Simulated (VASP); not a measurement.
These are PBE GGA, VASP's PBE PAW potentials (set 64) (plane waves; VASP) values and carry that method's errors.

VASP ran on this input.

### KPOINTS
```
Automatic mesh
0
Gamma
9 6 1
0 0 0
```

INCAR:
```
SYSTEM  =  HfN(110) slab
PREC  =  Normal; ENCUT  =  450; LREAL  =  Auto
LASPH  =  T
EDIFF  =  1E-6; NELM  =  100; NELMIN  =  4
ALGO  =  Normal; LMAXMIX  =  6
ISMEAR  =  1; SIGMA  =  0.1
GGA  =  PE
LWAVE  =  F; LCHARG  =  F; LORBIT  =  11
LVHAR  =  T
DIPOL  =  0.5 0.5 0.5
LDIPOL  =  T; IDIPOL  =  3
```

**POSCAR**
```
HfN(110) slab
1
    3.2062957394     0.0000000000     0.0000000000
    0.0000000000     4.5343864245     0.0000000000
    0.0000000000     0.0000000000    31.0792192500
Hf N
10 10
Direct
  0.0000000000   0.0000000000   0.2696025040
  0.5000000000   0.5000000000   0.3164827755
  0.0000000000   0.0000000000   0.3700238250
  0.5000000000   0.5000000000   0.4230120594
  0.0000000000   0.0000000000   0.4748445505
  0.5000000000   0.5000000000   0.5251554495
  0.0000000000   0.0000000000   0.5769879406
  0.5000000000   0.5000000000   0.6299761750
  0.0000000000   0.0000000000   0.6835172245
  0.5000000000   0.5000000000   0.7303974960
  0.5000000000   0.0000000000   0.3182003715
  0.0000000000   0.5000000000   0.2707344747
  0.5000000000   0.0000000000   0.4224876188
  0.0000000000   0.5000000000   0.3711279570
  0.5000000000   0.0000000000   0.5262025172
  0.0000000000   0.5000000000   0.4737974828
  0.5000000000   0.0000000000   0.6288720430
  0.0000000000   0.5000000000   0.5775123812
  0.5000000000   0.0000000000   0.7292655253
  0.0000000000   0.5000000000   0.6817996285
```

POTCAR, in this order: Hf_pv N (PBE.64 set). Program: vasp_std. Read from the step before: WAVECAR.

Output

**OSZICAR**
```
       N       E                     dE             d eps       ncg     rms          rms(c)
DAV:   1    -0.212773359018E+03   -0.21277E+03   -0.10890E-03  4840   0.101E-01    0.245E-01
DAV:   2    -0.212778815765E+03   -0.54567E-02   -0.31434E-02  5118   0.555E-01    0.115E+00
DAV:   3    -0.212773059805E+03    0.57560E-02   -0.19710E-02  5396   0.439E-01    0.767E-02
DAV:   4    -0.212773079233E+03   -0.19429E-04   -0.18862E-04  4456   0.259E-02    0.539E-02
DAV:   5    -0.212773076169E+03    0.30648E-05   -0.63453E-06  3704   0.753E-03    0.391E-02
DAV:   6    -0.212773073302E+03    0.28668E-05   -0.30633E-06  2824   0.598E-03    0.234E-02
DAV:   7    -0.212773071924E+03    0.13780E-05   -0.35160E-06  2912   0.641E-03    0.735E-03
DAV:   8    -0.212773071965E+03   -0.41209E-07   -0.85260E-07  2448   0.333E-03
   1 F= -.21277307E+03 E0= -.21277055E+03  d E =-.756500E-02
```

File OUTCAR:
```
------------------------ aborting loop because EDIFF is reached ----------------------------------------
  FORCE on cell =-STRESS in cart. coord.  units (eV):
  Direction    XX          YY          ZZ          XY          YZ          ZX
  --------------------------------------------------------------------------------------
  Total        0.2142720    -12.0166024     -1.8637818      0.0000000      0.0000000      0.0000000
  in kB        0.7597730    -42.6088751     -6.6086606      0.0000000      0.0000000      0.0000000
  external PRESSURE =     -16.1525876 kB  Pullay stress =       0.0000000 kB
  volume of cell :      451.85
      direct lattice vectors                 reciprocal lattice vectors
     3.206295739  0.000000000  0.000000000     0.311886389  0.000000000  0.000000000
     0.000000000  4.534386425  0.000000000     0.000000000  0.220537005  0.000000000
     0.000000000  0.000000000 31.079219250     0.000000000  0.000000000  0.032175840
 POSITION                                       TOTAL-FORCE (eV/Angst)
 -----------------------------------------------------------------------------------
      0.00000      0.00000      8.37904         0.000000      0.000000      0.007009
      1.60315      2.26719      9.83604         0.000000      0.000000      0.016339
      0.00000      0.00000     11.50005         0.000000      0.000000     -0.005428
      1.60315      2.26719     13.14688         0.000000      0.000000     -0.007545
      0.00000      0.00000     14.75780         0.000000      0.000000      0.014822
      1.60315      2.26719     16.32142         0.000000      0.000000     -0.014822
      0.00000      0.00000     17.93233         0.000000      0.000000      0.007545
      1.60315      2.26719     19.57917         0.000000      0.000000      0.005428
      0.00000      0.00000     21.24318         0.000000      0.000000     -0.016339
      1.60315      2.26719     22.70018         0.000000      0.000000     -0.007009
      1.60315      0.00000      9.88942         0.000000      0.000000      0.016050
      0.00000      2.26719      8.41422         0.000000      0.000000      0.006930
      1.60315      0.00000     13.13059         0.000000      0.000000     -0.002311
      0.00000      2.26719     11.53437         0.000000      0.000000      0.008899
      1.60315      0.00000     16.35396         0.000000      0.000000      0.002026
      0.00000      2.26719     14.72526         0.000000      0.000000     -0.002026
      1.60315      0.00000     19.54485         0.000000      0.000000     -0.008899
      0.00000      2.26719     17.94863         0.000000      0.000000      0.002311
      1.60315      0.00000     22.66500         0.000000      0.000000     -0.006930
      0.00000      2.26719     21.18980         0.000000      0.000000     -0.016050
 -----------------------------------------------------------------------------------
    total drift:                                0.000000      0.000000      0.000000
  FREE ENERGIE OF THE ION-ELECTRON SYSTEM (eV)
  ---------------------------------------------------
  free  energy   TOTEN  =      -212.7730719651 eV

  energy  without entropy=     -212.7655069632  energy(sigma->0) =     -212.77055030

 total charge

# of ion       s       p       d       tot
------------------------------------------
    1        0.311   6.442   1.626   8.380
    2        0.311   6.607   1.722   8.640
    3        0.284   6.544   1.737   8.566
    4        0.291   6.565   1.726   8.582
    5        0.286   6.552   1.750   8.589
    6        0.286   6.552   1.750   8.589
    7        0.291   6.565   1.726   8.582
    8        0.284   6.544   1.737   8.566
    9        0.311   6.607   1.722   8.640
   10        0.311   6.442   1.626   8.380
   11        1.247   2.481   0.000   3.728
   12        1.263   2.416   0.000   3.678
   13        1.237   2.487   0.000   3.723
   14        1.240   2.475   0.000   3.715
   15        1.240   2.491   0.000   3.731
   16        1.240   2.491   0.000   3.731
   17        1.240   2.475   0.000   3.715
   18        1.237   2.487   0.000   3.723
   19        1.263   2.416   0.000   3.678
   20        1.247   2.481   0.000   3.728
--------------------------------------------------
tot         15.419  90.121  17.123 122.662
```
(Selected blocks of OUTCAR.)

File OUTCAR:
```
 val. band max:        2.4392058199   @ k =   0.0000   0.3333   0.0000

 cond. band min:       2.4624153544   @ k =   0.4444   0.3333   0.0000


 Fermi energy:         2.4409227036

 k-point     1 :       0.0000    0.0000    0.0000
  band No.  band energies     occupation
      1     -29.4641      2.00000
      2     -29.4415      2.00000
      3     -29.4265      2.00000
      4     -29.3631      2.00000
      5     -29.3359      2.00000
      6     -29.2794      2.00000
      7     -29.2743      2.00000
      8     -29.2037      2.00000
      9     -29.1365      2.00000
     10     -29.1101      2.00000
     11     -29.1069      2.00000
     12     -29.0215      2.00000
     13     -29.0127      2.00000
     14     -28.9895      2.00000
     15     -28.9508      2.00000
     16     -28.9031      2.00000
     17     -28.9010      2.00000
     18     -28.8915      2.00000
     19     -28.8856      2.00000
     20     -28.8399      2.00000
     21     -28.7792      2.00000
     22     -28.7773      2.00000
     23     -28.7600      2.00000
     24     -28.7483      2.00000
     25     -28.7389      2.00000
     26     -28.7097      2.00000
     27     -28.6444      2.00000
     28     -28.6433      2.00000
     29     -28.5055      2.00000
     30     -28.5055      2.00000
     31     -14.8171      2.00000
     32     -14.4247      2.00000
     33     -14.0168      2.00000
     34     -13.7861      2.00000
     35     -13.4446      2.00000
     36     -13.3845      2.00000
     37     -13.0886      2.00000
     38     -13.0447      2.00000
     39     -11.9693      2.00000
     40     -11.9568      2.00000
     41      -4.9889      2.00000
     42      -4.8600      2.00000
     43      -4.4142      2.00000
     44      -3.9735      2.00000
     45      -3.4949      2.00000
     46      -3.2124      2.00000
     47      -3.1828      2.00000
     48      -3.0307      2.00000
     49      -2.9933      2.00000
     50      -2.9344      2.00000
     51      -2.9332      2.00000
...
```

At this cut-off the stress carries a Pulay error, which pulls relaxed volumes low. Unless said otherwise, spin-orbit coupling is left out, though it shifts the bands of the heavy elements here.

The cell is a thin slab with vacuum, built from HfN (rock salt): (110) face.
